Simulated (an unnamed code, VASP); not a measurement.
# TiO2: VASP beside the unnamed code, part 2 of 2

Aim: how closely do two programs agree when they are given the same cell, functional and k mesh? The cell is taken from a series of runs on this material, whose earlier steps may have relaxed, scaled, displaced or heated it; both programs get it as it stands.

VASP 6.6.1 and the unnamed code.

So far: The structure; the unnamed code: single point, PBEsol, DFT+U.

### 3. VASP: single point, PBEsol, DFT+U

Level of this step: PBEsol, DFT+U (Ti d 5 eV), spin-polarised from a ferromagnetic start; plane waves and PAW (Ti_sv, O) (VASP).

The same cell, functional, mesh and smearing now go to VASP, with its own data sets.

Lines of VASP's logs that name or quote its potential files are left out.

The input, INCAR:

```
SYSTEM = TiO2
PREC = Accurate
ENCUT = 520
EDIFF = 1E-06
NELM = 200
ISMEAR = -1
SIGMA = 0.01
LREAL = Auto
ALGO = Normal
GGA = PS
NELECT = 769
NBANDS = 456
ISPIN = 2
MAGMOM = 0 -0 0 0 -0 0 0 0 0 0.01 0 0.66 0 0.01 0.01 0 0.01 0 0.01 -0 0.01 0 0 0 0 -0 0 0 -0 0 0 0 -0 -0 -0 -0 -0 -0 -0.01 -0 -0 -0 -0 -0 -0 -0 -0 -0 -0 -0 -0 -0 -0 -0 -0 -0 -0 -0 -0 -0 -0 -0 -0 -0 -0 -0 -0 -0 -0 -0 -0 -0 -0 -0 -0 -0 -0 -0 -0 -0 -0 -0 -0 -0 -0.01 -0 -0 -0 -0 -0 -0 -0 -0 -0 -0 -0
LDAU = .TRUE.
LDAUTYPE = 2
LDAUL = 2 -1
LDAUU = 5 0
LDAUJ = 0 0
LDAUPRINT = 1
LASPH = .TRUE.
LMAXMIX = 4
LORBIT = 11
LWAVE = .FALSE.
LCHARG = .FALSE.
ISIF = 2
NUPDOWN = 1
GGA_COMPAT = .FALSE.
NCORE = 2
```

The input, POSCAR:

```
TiO2
1.0
    0.0000000000      9.1833286173      5.8784090624
    9.1833286173      0.0000000000      5.8784090624
    9.1833286173      9.1833286173      0.0000000000
Ti O
32 64
Direct
    0.9997100000      0.9995200000      0.0004200000
    0.2495100000      0.2492700000      0.2506400000
[... 1 atom line left out ...]
    0.3747200000      0.3747100000      0.3753300000
[... 1 atom line left out ...]
    0.2500400000      0.2498600000      0.7500800000
[... 1 atom line left out ...]
    0.3747100000      0.3747200000      0.8753000000
[... 1 atom line left out ...]
    0.2493900000      0.7493500000      0.2520500000
[... 1 atom line left out ...]
    0.3749200000      0.8745300000      0.3753000000
[... 1 atom line left out ...]
    0.2493800000      0.7493600000      0.7492600000
    0.1262400000      0.6258600000      0.6239700000
[... 1 atom line left out ...]
    0.4999900000      0.0000000000      0.0014000000
[... 1 atom line left out ...]
    0.6233100000      0.1232400000      0.1267600000
[... 1 atom line left out ...]
    0.4999900000      0.0000000000      0.4986800000
[... 4 atom lines left out ...]
    0.7491500000      0.7493800000      0.2507700000
    0.6244700000      0.6248400000      0.1255200000
[... 1 atom line left out ...]
    0.4997800000      0.5000200000      0.5001300000
[... 1 atom line left out ...]
    0.6244600000      0.6248400000      0.6252400000
[... 7 atom lines left out ...]
    0.2205000000      0.0288800000      0.3753300000
[... 2 atom lines left out ...]
    0.2493200000      0.2495900000      0.9031100000
[... 1 atom line left out ...]
    0.2493100000      0.2496100000      0.5980400000
[... 1 atom line left out ...]
    0.2758200000      0.4708300000      0.6267100000
[... 1 atom line left out ...]
    0.4718900000      0.2756100000      0.6262800000
[... 1 atom line left out ...]
    0.2433100000      0.7432700000      0.4058800000
[... 2 atom lines left out ...]
    0.0258700000      0.7219300000      0.3744800000
    0.2770000000      0.9723200000      0.1253300000
    0.2218900000      0.5258100000      0.3746100000
    0.4723700000      0.7770300000      0.1253800000
    0.9982500000      0.4987100000      0.6533800000
[... 1 atom line left out ...]
    0.9982400000      0.4987200000      0.8497300000
    0.2432600000      0.7433100000      0.6076000000
[... 1 atom line left out ...]
    0.2770000000      0.9723200000      0.6254400000
    0.2219000000      0.5258200000      0.8777200000
    0.4723600000      0.7770300000      0.6252600000
    0.5059800000      0.0064100000      0.1429300000
[... 1 atom line left out ...]
    0.5059300000      0.0064600000      0.3447500000
[... 2 atom lines left out ...]
    0.7767300000      0.4726600000      0.1262900000
[... 7 atom lines left out ...]
    0.7767300000      0.4726700000      0.6243900000
[... 2 atom lines left out ...]
    0.5000000000      0.4997000000      0.1525900000
    0.7491600000      0.7505000000      0.4026600000
    0.4988900000      0.5003100000      0.3478000000
    0.7491200000      0.7505300000      0.0977400000
    0.5292800000      0.7219200000      0.3744600000
    0.7781700000      0.9723900000      0.1247600000
    0.7239500000      0.5272400000      0.3744100000
    0.9726100000      0.7771000000      0.1251700000
    0.4989100000      0.5002800000      0.6530600000
[... 1 atom line left out ...]
    0.4999900000      0.4997100000      0.8477700000
[... 4 atom lines left out ...]
    0.9712300000      0.7772400000      0.6257800000
```

The input, KPOINTS:

```
Automatic mesh
0
Gamma
1 1 1
0 0 0
```

Potentials, in the order of the species: Ti_sv and O (PBE family, release 64).

Launch:

```console
$ mpirun -np 8 vasp_gam
```

Numbers of over 12 decimals in the logs are rounded to 6 here.

The program printed:

```text
[banner, memory and clock lines left out]
running    8 mpi-ranks, on    1 nodes
[...]
|                                                                             |
|               ----> ADVICE to this user running VASP <----                  |
|                                                                             |
|     You enforced a specific xc type in the INCAR file but a different       |
|     [... a line on the potential file left out ...]
|     I HOPE YOU KNOW WHAT YOU ARE DOING!                                     |
|                                                                             |

 LDA part: xc-table for (Slater+PW92), standard interpolation
 POSCAR, INCAR and KPOINTS ok, starting setup
[...]
entering main loop
       N       E                     dE             d eps       ncg     rms          rms(c)
DAV:   1     0.162435955962E+05    0.16244E+05   -0.41497E+05  1856   0.213E+03
DAV:   2     0.346914699740E+04   -0.12774E+05   -0.12331E+05  1824   0.678E+02
DAV:   3    -0.380642333295E+03   -0.38498E+04   -0.36481E+04  2248   0.305E+02
DAV:   4    -0.103316922577E+04   -0.65253E+03   -0.64721E+03  2496   0.128E+02
DAV:   5    -0.107639385312E+04   -0.43225E+02   -0.43155E+02  2824   0.325E+01BRMIX: very serious problems
 the old and the new charge density differ
 old charge density:   768.00000 new  769.00000
    0.129E+02
DAV:   6    -0.775851562932E+03    0.30054E+03   -0.16757E+03  2504   0.105E+02    0.443E+01
DAV:   7    -0.781050321345E+03   -0.51988E+01   -0.15244E+02  2408   0.209E+01    0.267E+01
DAV:   8    -0.781436891823E+03   -0.38657E+00   -0.19641E+01  2520   0.994E+00    0.798E+00
DAV:   9    -0.781870778110E+03   -0.43389E+00   -0.33324E+00  2600   0.486E+00    0.481E+00
[...]
DAV:  26    -0.782139617897E+03   -0.22548E-05   -0.10090E-04  1800   0.417E-03    0.161E-03
DAV:  27    -0.782139618863E+03   -0.96552E-06   -0.37153E-05  1632   0.241E-03    0.937E-04
DAV:  28    -0.782139619077E+03   -0.21483E-06   -0.49356E-06  1416   0.114E-03
   1 F= -.78213962E+03 E0= -.78213962E+03  d E =-.234314E-13  mag=     1.0000
```

Hardware: 8 MPI ranks of AMD EPYC 7R43 (Zen 3), shared host.

From OUTCAR (step 3):

```text
  FREE ENERGIE OF THE ION-ELECTRON SYSTEM (eV)
  ---------------------------------------------------
  free  energy   TOTEN  =      -782.1396190774 eV

  energy  without entropy=     -782.1396190774  energy(sigma->0) =     -782.13961908

 magnetization (x)
# of ion       s       p       d       tot
------------------------------------------
    1       -0.000  -0.000   0.000   0.000
    2       -0.000  -0.000  -0.000  -0.000
    3        0.000   0.000   0.000   0.000
    4        0.000  -0.000   0.000   0.000
    5       -0.000  -0.000  -0.000  -0.000
    6       -0.000  -0.000   0.000   0.000
    7        0.000   0.000   0.000   0.000
    8        0.000  -0.000   0.000   0.000
    9        0.000   0.000   0.001   0.001
   10        0.001   0.001   0.014   0.016
   11       -0.000  -0.000   0.003   0.003
   12        0.007   0.007   0.804   0.818
   13        0.000   0.000   0.001   0.001
[...]
--------------------------------------------------
tot          0.010  -0.047   0.943   0.906
```

The cell holds one magnetic atom, so no antiferromagnetic order fits into it.

### 4. Comparison

Known differences besides the potentials themselves: VASP starts from the moments at which the unnamed code ended; U acts on the PAW sphere in VASP and on atomic orbitals in the unnamed code, so only states and trends compare; the cutoff is 420 eV in the unnamed code and 520 eV in VASP (PREC = Accurate, projectors in real space); the unnamed code makes its cores anew for this functional, VASP keeps those of its PBE data sets; site moments are counted in spheres of each program's own size. Total energies have different zeros and are not compared.

Compared:

| quantity | unnamed code | VASP | difference |
| --- | --- | --- | --- |
| total moment, fixed by the input (μB) | 1.00 | 1.00 | 0.00 |
| moment on Ti12 (μB) | 0.66 | 0.82 | -0.16 |

Forces on 9 of the 96 atoms, those with the largest forces and the largest differences (eV/Å; atoms numbered as in POSCAR):

| atom | unnamed code x, y, z | VASP x, y, z |
| --- | --- | --- |
| Ti26 | 0.056, -0.056, 0.184 | 0.022, -0.023, 0.264 |
| O39 | 0.109, -0.109, -0.004 | -0.120, 0.123, -0.007 |
| O46 | -0.179, 0.179, 0.204 | -0.043, 0.040, 0.233 |
| O48 | 0.137, -0.137, 0.214 | 0.020, -0.024, 0.242 |
| O58 | 0.021, 0.018, -0.001 | -0.169, -0.172, 0.006 |
| O83 | 0.145, 0.157, -0.004 | 0.289, 0.297, -0.002 |
| O85 | -0.289, 0.287, -0.242 | -0.072, 0.074, -0.261 |
| O87 | 0.129, -0.128, -0.227 | 0.014, -0.008, -0.241 |
| O89 | -0.157, -0.145, -0.004 | -0.296, -0.288, -0.001 |

The forces differ by 98 meV/Å r.m.s., which is 93.7 % of the r.m.s. force of 0.105 eV/Å (both taken over all components). The cell carries a charge of -1 e against a uniform background, so its pressure also hangs on how the neutralising background is counted, and in a defect's cell a gap may be the spacing between its levels.

### 5. Summary of results

| Property | Result |
| --- | --- |
| r.m.s. force difference (single point, PBEsol, DFT+U) | 98 meV/Å |

What this shows: The r.m.s. force difference is 98 meV/Å (single point, PBEsol, DFT+U). What causes the difference of the single point, PBEsol, DFT+U pair stays open here. How closely two codes agree says nothing of how well the functional describes the real material.

[Lines on the potential files, build, host, timing and source positions are cut from VASP's logs without a mark.]

[Logs are printed without paths, hosts, clocks, repeated set-up lines and the standing remarks that a program may print on its own settings, such as how far it seeks lower states.]

[Hosts, paths, dates, database ids (printed as entryN), source tags and the programs' standing remarks are cut or masked in the printed files.]

[VASP runs that did not converge can be left out without a line of their own.]
